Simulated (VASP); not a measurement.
```
TiC
1.0
    0.00000     2.16500     2.16500
    2.16500     0.00000     2.16500
    2.16500     2.16500     0.00000
Ti C
1 1
Direct
  0.00000   0.00000   0.00000
  0.50000   0.50000   0.50000
```

The base run (VASP): PBE GGA, plane waves, VASP's PBE PAW potentials (set 64). Numerical set-up: 520 eV cut-off, 13×13×13 Γ-centred mesh, first-order Methfessel-Paxton smearing of 0.10 eV, potentials Ti_sv C.

One setting is varied; ΔE counts from the base run. The base run took about 8 core-seconds. Costs are core time on shared hosts, one run each; read them as rough ratios.

```csv
setting,cost over the base run,electronic steps,ΔE (meV/atom)
base run,reference,15,0.0
"AMIX = 0.6, BMIX = 1.0, IMIX = 4",within a factor of 2,15,0.0
"AMIX = 0.6, BMIX = 3.0, IMIX = 1",within a factor of 2,17,0.0
"AMIX = 0.05, BMIX = 0.0001, IMIX = 4",within a factor of 2,27,0.0
"AMIX = 0.1, BMIX = 3.0, IMIX = 1",about 4 times,62,0.0
```

Left out are runs that failed, have no time on record or changed the cell.

The compound is TiC in the rock salt structure. The cell was not relaxed at this level.
